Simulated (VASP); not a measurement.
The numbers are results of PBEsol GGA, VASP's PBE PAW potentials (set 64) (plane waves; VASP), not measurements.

A VASP calculation is set up with these files.

**INCAR**
```
PREC  =  Accurate
LREAL  =  .FALSE.   # projection in real space or not
NELM  =  100   # most electronic steps
LASPH  =  .TRUE.   # aspherical one-centre terms
LWAVE  =  .FALSE.
ISMEAR  =  0
EDIFF  =  1E-7   # SCF stop (eV)
LORBIT  =  11   # lm-projected
ENCUT  =  400   # plane-wave cut-off (eV)
ICHARG  =  11   # fixed density
ALGO  =  Normal
SIGMA  =  0.05
SYSTEM  =  TaS2
LCHARG  =  .FALSE.
GGA  =  PS   # PBEsol
LMAXMIX  =  6   # l cut-off of mixed one-centre charges
```

### KPOINTS
```
k-points along high-symmetry lines
10
Line-mode
Reciprocal
  0.000000   0.000000   0.000000 ! GAMMA
  0.500000   0.000000   0.000000 ! M

  0.500000   0.000000   0.000000 ! M
  0.333333   0.333333   0.000000 ! K

  0.333333   0.333333   0.000000 ! K
  0.000000   0.000000   0.000000 ! GAMMA

  0.000000   0.000000   0.000000 ! GAMMA
  0.000000   0.000000   0.500000 ! A

  0.000000   0.000000   0.500000 ! A
  0.500000   0.000000   0.500000 ! L

  0.500000   0.000000   0.500000 ! L
  0.333333   0.333333   0.500000 ! H

  0.333333   0.333333   0.500000 ! H
  0.000000   0.000000   0.500000 ! A

  0.500000   0.000000   0.500000 ! L
  0.500000   0.000000   0.000000 ! M

  0.333333   0.333333   0.500000 ! H
  0.333333   0.333333   0.000000 ! K
```

### POSCAR
```
TaS2
1
    3.3209756705    -0.0000000000     0.0000000000
   -1.6604878352     2.8760491960    -0.0000000000
    0.0000000000    -0.0000000000     6.0301566769
Ta S
1 2
Direct
  0.0000000000   0.0000000000   0.0000000000
  0.3333330000   0.6666670000   0.2552924417
  0.6666670000   0.3333330000   0.7447075583
```

POTCAR, in this order: Ta_pv S (PBE.64 set). Program: vasp_std. Read from the step before: CHGCAR.

What VASP printed:

### OUTCAR
```
 ion  position               nearest neighbor table
   1  0.000  0.000  0.000-   2 2.46   3 2.46   2 2.46   3 2.46   3 2.46   2 2.46
   2  0.333  0.667  0.255-   1 2.46   1 2.46   1 2.46
   3  0.667  0.333  0.745-   1 2.46   1 2.46   1 2.46
  LATTYP: Found a hexagonal cell.
 ALAT       =     3.3209756705
 C/A-ratio  =     1.8157786371
 Subroutine PRICEL returns:
 Original cell was already a primitive cell.
 Subroutine GETGRP returns: Found 12 space group operations
The static configuration has the point symmetry D_3d.
The dynamic configuration has the point symmetry D_3d.
 Subroutine INISYM returns: Found 12 space group operations
   k-points           NKPTS =     90   k-points in BZ     NKDIM =     90   number of bands    NBANDS=     15
   number of dos      NEDOS =    301   number of ions     NIONS =      3
   total plane-waves  NPLWV =  23040
   dimension x,y,z NGX =    24 NGY =   24 NGZ =   40
   dimension x,y,z NGXF=    48 NGYF=   48 NGZF=   80
   ions per type =               1   2
   PREC   = accura    normal or accurate (medium, high low for compatibility)
   ISTART =      0    job   : 0-new  1-cont  2-samecut
   ICHARG =     11    charge: 1-file 2-atom 10-const
   ISPIN  =      1    spin polarized calculation?
   LNONCOLLINEAR =      F non collinear calculations
   LSORBIT =      F    spin-orbit coupling
   INIWAV =      1    electr: 0-lowe 1-rand  2-diag
   ENCUT  =  400.0 eV  29.40 Ry    5.42 a.u.   5.42  5.42  9.83*2*pi/ulx,y,z
   NELM   =    100;   NELMIN=  2; NELMDL= -5     # of ELM steps
   EDIFF  = 0.1E-06   stopping-criterion for ELM
   LREAL  =      F    real-space projection
   NLSPLINE    = F    spline interpolate recip. space projectors
   LMAXMIX     =    6 max onsite mixed and CHGCAR
   VOSKOWN=      0    Vosko Wilk Nusair interpolation
   EDIFFG = 0.1E-05   stopping-criterion for IOM
   NSW    =      0    number of steps for IOM
   NBLOCK =      1;   KBLOCK =      1    inner block; outer block
   IBRION =     -1    ionic relax: 0-MD 1-quasi-New 2-CG
   NFREE  =      0    steps in history (QN), initial steepest desc. (CG)
   ISIF   =      2    stress and relaxation
   ISYM   =      2    0-nonsym 1-usesym 2-fastsym
...
```

### OSZICAR
```
       N       E                     dE             d eps       ncg     rms          rms(c)
DAV:   1     0.123301927521E+03    0.12330E+03   -0.10390E+04  2788   0.113E+03
DAV:   2    -0.186247102643E+02   -0.14193E+03   -0.13991E+03  3589   0.286E+02
DAV:   3    -0.235990259599E+02   -0.49743E+01   -0.49240E+01  3596   0.528E+01
DAV:   4    -0.236811559836E+02   -0.82130E-01   -0.81840E-01  3573   0.666E+00
DAV:   5    -0.236827123333E+02   -0.15563E-02   -0.15561E-02  3773   0.845E-01
DAV:   6    -0.236827530836E+02   -0.40750E-04   -0.40749E-04  3636   0.137E-01
DAV:   7    -0.236827544398E+02   -0.13562E-05   -0.13556E-05  3828   0.227E-02
DAV:   8    -0.236827545004E+02   -0.60617E-07   -0.60262E-07  3180   0.421E-03
   1 F= -.23682755E+02 E0= -.23681870E+02  d E =-.176958E-02
```

**OUTCAR**
```
 val. band max:        5.4459963286   @ k =   0.1481   0.1481   0.0000

 cond. band min:       5.5738999418   @ k =   0.0000   0.0000   0.5000



 k-point     1 :       0.0000    0.0000    0.0000
  band No.  band energies     occupation
      1     -29.7657      2.00000
      2     -29.7289      2.00000
      3     -29.7288      2.00000
      4      -9.5426      2.00000
      5      -7.6512      2.00000
      6      -1.5680      2.00000
      7       1.6308      2.00000
      8       1.6309      2.00000
      9       3.9859      2.00000
     10       4.8729      2.00000
     11       4.8729      2.00000
     12       5.3435      2.00000
     13       5.5978      0.02718
     14       5.5978      0.02716
     15       9.3217      0.00000

 k-point     2 :       0.0556    0.0000    0.0000
  band No.  band energies     occupation
      1     -29.7638      2.00000
      2     -29.7387      2.00000
      3     -29.7311      2.00000
      4      -9.4938      2.00000
      5      -7.6479      2.00000
      6      -1.5071      2.00000
      7       1.5177      2.00000
      8       1.6565      2.00000
      9       4.0366      2.00000
     10       4.4031      2.00000
     11       4.6161      2.00000
     12       5.3738      1.99996
     13       5.7976      0.00000
     14       5.8580      0.00000
     15       9.1934      0.00000

 k-point     3 :       0.1111    0.0000    0.0000
  band No.  band energies     occupation
      1     -29.7670      2.00000
      2     -29.7583      2.00000
      3     -29.7375      2.00000
      4      -9.3507      2.00000
      5      -7.6382      2.00000
      6      -1.3283      2.00000
      7       1.2497      2.00000
      8       1.7246      2.00000
      9       3.5435      2.00000
     10       4.1201      2.00000
     11       4.2056      2.00000
     12       5.3157      2.00000
     13       6.0683      0.00000
     14       6.2746      0.00000
     15       9.0434      0.00000

...
```

The density is held fixed in this step, so its total energy and stress have no physical meaning. Without a dispersion term in the relaxation, distances and binding between the weakly bound layers, chains or molecules are unreliable, and so is what depends on them. Unless said otherwise, spin-orbit coupling is left out, though it shifts the bands of the heavy elements here.

The structure comes from a measured TaS2 entry (P-3m1) of the Crystallography Open Database, whose conditions weren't checked. It was relaxed first. The electron count is odd and the run is not spin-polarised, which forces a metal.
